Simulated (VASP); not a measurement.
```yaml
crystal:
  lattice:
    - [0.00000, 2.18209, 2.18209]
    - [2.18209, 0.00000, 2.18209]
    - [2.18209, 2.18209, 0.00000]
  atoms:
    - { symbol: Ta, position: [0.00000, 0.00000, 0.00000] }
    - { symbol: C, position: [0.50000, 0.50000, 0.50000] }
```

Method: vdW-DF-cx, VASP's PBE PAW potentials (set 64) (plane waves; VASP). Run with 520 eV cut-off, 14×14×14 Γ-centred mesh, first-order Methfessel-Paxton smearing of 0.10 eV, potentials Ta_pv C.

Question: Give the stress tensor in GPa (positive for a compressed cell).

Answer: 
```
23.97   0.00   0.00
 0.00  23.97   0.00
 0.00   0.00  23.97
```
The pressure is its mean diagonal, 23.97 GPa.

The compound is TaC in the rock salt structure. This cell is one point of a volume scan, at 0.94 of the reference volume. The electron count is odd and the run is not spin-polarised, which forces a metal.
